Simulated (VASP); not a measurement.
# CsCdCl3 (R-3) in VASP: single point with PBEsol

Aim: the single point of CsCdCl3 with PBEsol.

Everything below comes from runs of VASP 6.6.1. Logs are shortened: lines on timing, memory, paths and dates and some standing lists are left out, and cuts for length are marked.

## Step 1: The cell of the first run

It takes space group R-3 (No. 148, trigonal). The conventional cell has a = 7.101 Å, b = 7.101 Å, c = 21.790 Å, α = 90.00°, β = 90.00°, γ = 120.00°. Cs (site symmetry 3) has 9 Cl at 3.34 to 4.17 Å and 3 Cs at 4.41 Å and 1 Cd at 4.48 Å within 4.5 Å. Within 3.5 Å of Cd (site symmetry 3) lie 6 Cl at 2.63 to 2.65 Å. Within 3.7 Å of Cl (site symmetry 1) lie 2 Cd at 2.63 to 2.65 Å and 5 Cl at 3.33 to 3.66 Å and 2 Cs at 3.34 to 3.52 Å.

## Step 2: Single point, PBEsol

File INCAR:

```
ALGO     = Normal         # electronic algorithm
EDIFF    = 1E-6           # SCF threshold, eV
ENCUT    = 500            # plane-wave cutoff, eV
GGA      = PS             # functional
GGA_COMPAT= False        
ISIF     = 2              # what is computed and relaxed
ISMEAR   = -1             # smearing method
LASPH    = True           # aspherical terms in the spheres
LCHARG   = False          # write CHGCAR
LREAL    = False          # projectors in reciprocal space
LWAVE    = False          # write WAVECAR
NBANDS   = 53             # bands
NELM     = 120            # most SCF steps
PREC     = Accurate       # precision mode
SIGMA    = 0.03           # smearing width, eV
```

File KPOINTS:

```
k-points
0
Gamma
  4 4 4
```

File POSCAR:

```
CsCdCl3
1.0
    3.5502932503      2.0497627620      7.2632016602
   -3.5502932503      2.0497627620      7.2632016602
    0.0000000000     -4.0995255294      7.2632016587
Cs Cd Cl
2 2 6
Direct
    0.6292493212      0.6292493212      0.6292493212
    0.3707506788      0.3707506788      0.3707506788
    0.8350637360      0.8350637360      0.8350637360
    0.1649362640      0.1649362640      0.1649362640
   -0.0139868740      0.8632609111      0.4295915277
    0.8632609111      0.4295915277     -0.0139868740
    0.4295915277     -0.0139868740      0.8632609111
    1.0139868740      0.1367390889      0.5704084723
    0.1367390889      0.5704084723      1.0139868740
    0.5704084723      1.0139868740      0.1367390889
```

Potentials or basis: VASP PAW PBE potentials, release 64 (Cs_sv, Cd, Cl).

Launch:

```bash
$ cat potpaw_PBE.64/Cs_sv/POTCAR potpaw_PBE.64/Cd/POTCAR potpaw_PBE.64/Cl/POTCAR > POTCAR
$ mpirun -np 1 vasp_std > vasp.out
```

OUTCAR:

```text
EDIFF = 1E-6
   ENCUT = 500
   GGA = PS
   ISIF = 2
   ISMEAR = -1
   LASPH = True
   LREAL = False
   NELM = 120
   PREC = Accurate

 ion  position               nearest neighbor table
   1  0.629  0.629  0.629-
   2  0.371  0.371  0.371-
   3  0.835  0.835  0.835-   9 2.63  10 2.63   8 2.63   7 2.65   6 2.65   5 2.65
   4  0.165  0.165  0.165-   6 2.63   7 2.63   5 2.63  10 2.65   9 2.65   8 2.65
   5  0.986  0.863  0.430-   4 2.63   3 2.65
   6  0.863  0.430  0.986-   4 2.63   3 2.65
   7  0.430  0.986  0.863-   4 2.63   3 2.65
   8  0.014  0.137  0.570-   3 2.63   4 2.65
   9  0.137  0.570  0.014-   3 2.63   4 2.65
  10  0.570  0.014  0.137-   3 2.63   4 2.65

  LATTYP: Found a trigonal (rhomboedric) cell.
 ALAT       =     8.3402762484
 COS(alpha) =     0.6375921653

  Lattice vectors:

 A1 = (   3.5502932503,   2.0497627620,   7.2632016602)
 A2 = (  -3.5502932503,   2.0497627620,   7.2632016602)
 A3 = (   0.0000000000,  -4.0995255294,   7.2632016587)

Analysis of symmetry for initial positions (statically):
=====================================================================
 Subroutine PRICEL returns:
 Original cell was already a primitive cell.

 Routine SETGRP: Setting up the symmetry group for a
 trigonal (rhombohedral) supercell.

 Subroutine GETGRP returns: Found  6 space group operations
 (whereof  6 operations were pure point group operations)
 out of a pool of 12 trial point group operations.

The static configuration has the point symmetry S_6 .

Analysis of symmetry for dynamics (positions and initial velocities):
=====================================================================
 Subroutine PRICEL returns:
 Original cell was already a primitive cell.

 Routine SETGRP: Setting up the symmetry group for a
 trigonal (rhombohedral) supercell.

 Subroutine GETGRP returns: Found  6 space group operations
 (whereof  6 operations were pure point group operations)
 out of a pool of 12 trial point group operations.

The dynamic configuration has the point symmetry S_6 .

 Subroutine INISYM returns: Found  6 space group operations
 (whereof  6 operations are pure point group operations),
 and found     1 'primitive' translations

----------------------------------------------------------------------------------------

                                     Primitive cell

  volume of cell :     317.1372

  direct lattice vectors                    reciprocal lattice vectors
     3.550293250  2.049762762  7.263201660     0.140833437  0.081310223  0.045893443
    -3.550293250  2.049762762  7.263201660    -0.140833437  0.081310223  0.045893443
     0.000000000 -4.099525529  7.263201659     0.000000000 -0.162620445  0.045893443

  length of vectors
     8.340276248  8.340276248  8.340276248     0.168972238  0.168972238  0.168972238

  position of ions in fractional coordinates (direct lattice)
     0.629249321  0.629249321  0.629249321
     0.370750679  0.370750679  0.370750679
     0.835063736  0.835063736  0.835063736
     0.164936264  0.164936264  0.164936264
     0.986013126  0.863260911  0.429591528
     0.863260911  0.429591528  0.986013126
     0.429591528  0.986013126  0.863260911
     0.013986874  0.136739089  0.570408472
     0.136739089  0.570408472  0.013986874
     0.570408472  0.013986874  0.136739089

  ion indices of the primitive-cell ions
   primitive index   ion index
                 1           1
                 2           2
                 3           3
                 4           4
                 5           5
                 6           6
                 7           7
                 8           8
                 9           9
                10          10

----------------------------------------------------------------------------------------

 KPOINTS: k-points

Automatic generation of k-mesh.
 Grid dimensions read from file:
 generate k-points for:    4    4    4

 Generating k-lattice:

  Cartesian coordinates                     Fractional coordinates (reciprocal lattice)
     0.035208359  0.020327556  0.011473361     0.250000000  0.000000000 -0.000000000
    -0.035208359  0.020327556  0.011473361     0.000000000  0.250000000 -0.000000000
     0.000000000 -0.040655111  0.011473361     0.000000000  0.000000000  0.250000000

  Length of vectors
     0.042243060  0.042243060  0.042243060

  Shift w.r.t. Gamma in fractional coordinates (k-lattice)
     0.000000000  0.000000000  0.000000000

 Subroutine IBZKPT returns following result:
 ===========================================

 Found     14 irreducible k-points:

 Following reciprocal coordinates:
            Coordinates               Weight
  0.000000  0.000000  0.000000      1.000000
  0.250000  0.000000 -0.000000      6.000000
  0.500000  0.000000 -0.000000      3.000000
  0.250000  0.250000 -0.000000      6.000000
  0.500000  0.250000  0.000000      6.000000
  0.500000  0.000000 -0.250000      6.000000
 -0.250000  0.250000  0.000000      6.000000
  0.500000  0.500000 -0.000000      3.000000
  0.250000  0.250000  0.250000      2.000000
  0.500000  0.250000  0.250000      6.000000
 -0.250000  0.250000  0.250000      6.000000
  0.500000  0.500000  0.250000      6.000000
 -0.250000  0.500000  0.250000      6.000000
  0.500000  0.500000  0.500000      1.000000
   k-points           NKPTS =     14   k-points in BZ     NKDIM =     14   number of bands    NBANDS=     53
   number of dos      NEDOS =    301   number of ions     NIONS =     10
   total plane-waves  NPLWV = 262144
   dimension x,y,z NGX =    64 NGY =   64 NGZ =   64
   dimension x,y,z NGXF=   128 NGYF=  128 NGZF=  128
   ions per type =               2   2   6
   NGX,Y,Z   is equivalent  to a cutoff of  12.76, 12.76, 12.76 a.u.
   NGXF,Y,Z  is equivalent  to a cutoff of  25.51, 25.51, 25.51 a.u.
 SYSTEM =  unknown system
   PREC   = accura    normal or accurate (medium, high low for compatibility)
   ISTART =      0    job   : 0-new  1-cont  2-samecut
   ICHARG =      2    charge: 1-file 2-atom 10-const
   ISPIN  =      1    spin polarized calculation?
   LNONCOLLINEAR =      F non collinear calculations
   LSORBIT =      F    spin-orbit coupling
   LASPH  =      T    aspherical Exc in radial PAW
   ENCUT  =  500.0 eV  36.75 Ry    6.06 a.u.  15.21 15.21 15.21*2*pi/ulx,y,z
   NELM   =    120;   NELMIN=  2; NELMDL= -5     # of ELM steps
   EDIFF  = 0.1E-05   stopping-criterion for ELM
   LREAL  =      F    real-space projection
   EDIFFG = 0.1E-04   stopping-criterion for IOM
   NSW    =      0    number of steps for IOM
   IBRION =     -1    ionic relax: 0-MD 1-quasi-New 2-CG
   NFREE  =      0    steps in history (QN), initial steepest desc. (CG)
   ISIF   =      2    stress and relaxation
   ISYM   =      2    0-nonsym 1-usesym 2-fastsym
   POTIM  = 0.5000    time-step for ionic-motion
   TEBEG  =    0.0;   TEEND  =   0.0 temperature during run
   PSTRESS=    0.0 pullay stress
   NELECT =      84.0000    total number of electrons
   NUPDOWN=      -1.0000    fix difference up-down
   EMIN   =  10.00;   EMAX   =-10.00  energy-range for DOS
   EFERMI =   0.00;   METHOD = LEGACY
   ISMEAR =    -1;   SIGMA  =   0.03  broadening in eV -4-tet -1-fermi 0-gaus
   EFERMI_NEDOS =   21; number of points for ismear=-14 and -15
   IALGO  =     38    algorithm
   IMIX   =      4    mixing-type and parameters
     AMIX     =   0.40;   BMIX     =  1.00
     AMIX_MAG =   1.60;   BMIX_MAG =  1.00
  volume/ion in A,a.u.               =      31.71       214.01
  Fermi-wavevector in a.u.,A,eV,Ry     =   1.051362  1.986786 15.039359  1.105362
  Thomas-Fermi vector in A             =   2.186402
   LORBIT       =      0    0 simple, 1 ext, 2 COOP (PROOUT), +10 PAW based schemes
   GGA     = PS    functional components
   LHFCALC =     F    Hartree Fock is set to
   AEXX    =    0.0000 exact exchange contribution
   IVDW    =     0    specifies the selected vdW correction
   LEPSILON=     F    determine dielectric tensor
   LRPA    =     F    only Hartree local field effects (RPA)
 non-spin polarized calculation
  energy-cutoff  :      500.00
  volume of cell :      317.14
 maximum number of plane-waves:      8068
 NGX is ok and might be reduce to    64
   NGX = 31   NGY = 31   NGZ = 31

 number of electron      84.0000004 magnetization

 Free energy of the ion-electron system (eV)
  ---------------------------------------------------
  ext. energy  EPLUGINS =         0.00000000
  ---------------------------------------------------
  free energy    TOTEN  =       -30.68390296 eV

  energy without entropy =      -30.68390296  energy(sigma->0) =      -30.68390296

 E-fermi :  -0.0554     XC(G=0):  -8.1853

 val. band max:       -0.7841157902   @ k =   0.5000   0.0000  -0.0000
 cond. band min:       2.8265029629   @ k =   0.0000   0.0000   0.0000
 fundamental gap:      3.6106187531
 Fermi energy:        -0.0554141438

 k-point     1 :       0.0000    0.0000    0.0000
  band No.  band energies     occupation
      1     -19.9835      2.00000
      2     -19.9251      2.00000
      3     -14.1379      2.00000
      4     -13.7733      2.00000
      5     -13.7312      2.00000
      6     -13.7312      2.00000
[... 45 lines left out ...]
     52       7.1287      0.00000
     53       7.1287      0.00000

 k-point     2 :       0.2500    0.0000   -0.0000
  band No.  band energies     occupation
      1     -19.9758      2.00000
      2     -19.9322      2.00000
      3     -14.0995      2.00000
      4     -13.7973      2.00000
      5     -13.7396      2.00000
      6     -13.7268      2.00000
[... 45 lines left out ...]
     52       7.0533      0.00000
     53       7.2504      0.00000
[... 614 lines left out ...]
     52       7.0265      0.00000
     53       7.3023      0.00000

 k-point    14 :       0.5000    0.5000    0.5000
  band No.  band energies     occupation
      1     -19.9826      2.00000
      2     -19.9258      2.00000
      3     -14.1550      2.00000
      4     -13.7559      2.00000
      5     -13.7372      2.00000
      6     -13.7372      2.00000
[... 45 lines left out ...]
     52       6.9625      0.00000
     53       6.9625      0.00000

------------------------ aborting loop because EDIFF is reached ----------------------------------------

  FORCE on cell =-STRESS in cart. coord.  units (eV):
  Direction    XX          YY          ZZ          XY          YZ          ZX
  --------------------------------------------------------------------------------------
  -------------------------------------------------------------------------------------
  Total        0.3067070      0.3067070      0.3507865      0.0000000     -0.0000000     -0.0000000
  in kB        1.5494840      1.5494840      1.7721739      0.0000001     -0.0000000     -0.0000000
  external PRESSURE =       1.6237140 kB  Pullay stress =       0.0000000 kB

 VOLUME and BASIS-vectors are now :
 -----------------------------------------------------------------------------
  energy-cutoff  :      500.00
  volume of cell :      317.14
      direct lattice vectors                 reciprocal lattice vectors
     3.550293250  2.049762762  7.263201660     0.140833437  0.081310223  0.045893443
    -3.550293250  2.049762762  7.263201660    -0.140833437  0.081310223  0.045893443
     0.000000000 -4.099525529  7.263201659     0.000000000 -0.162620445  0.045893443

 POSITION                                       TOTAL-FORCE (eV/Angst)
 -----------------------------------------------------------------------------------
      0.00000     -0.00000     13.71109         0.000000      0.000000     -0.000298
      0.00000     -0.00000      8.07851         0.000000     -0.000000      0.000298
      0.00000     -0.00000     18.19571         0.000000      0.000000     -0.002690
      0.00000     -0.00000      3.59390         0.000000     -0.000000      0.002690
      0.43581      2.02945     16.55186         0.006921     -0.001124     -0.035673
      1.53965     -1.39215     16.55186        -0.004434     -0.005431     -0.035673
     -1.97546     -0.63731     16.55186        -0.002487      0.006555     -0.035673
     -0.43581     -2.02945      5.23774        -0.006921      0.001124      0.035673
     -1.53965      1.39215      5.23774         0.004434      0.005431      0.035673
      1.97546      0.63731      5.23774         0.002487     -0.006555      0.035673
 -----------------------------------------------------------------------------------
    total drift:                               -0.000000     -0.000000      0.000000

  FREE ENERGIE OF THE ION-ELECTRON SYSTEM (eV)
  ---------------------------------------------------
  free  energy   TOTEN  =       -30.6839029563 eV

  energy  without entropy=      -30.6839029563  energy(sigma->0) =      -30.68390296
```

Wall time 5 min (1 thread of AMD EPYC 7R43 (Zen 3), shared host); peak memory 0.6 GiB.

Results:

- Free energy: -30.6839 eV
- Pressure: 0.2 GPa
- Largest force: 0.036 eV/Å
- Band gap on the k mesh: 3.61 eV (least direct gap 3.65 eV)

Forces on the atoms (eV/Å):
```
Cs   0.000  0.000  0.000
Cs   0.000  0.000  0.000
Cd   0.000  0.000 -0.003
Cd   0.000  0.000  0.003
Cl   0.007 -0.001 -0.036
Cl  -0.004 -0.005 -0.036
Cl  -0.002  0.007 -0.036
Cl  -0.007  0.001  0.036
Cl   0.004  0.005  0.036
Cl   0.002 -0.007  0.036
```

Caveat: the PAW data sets were made with another functional, which shifts forces and pressure a little; spin-orbit coupling is left out, which moves the levels of the heavy elements. A k mesh can miss the band edges.
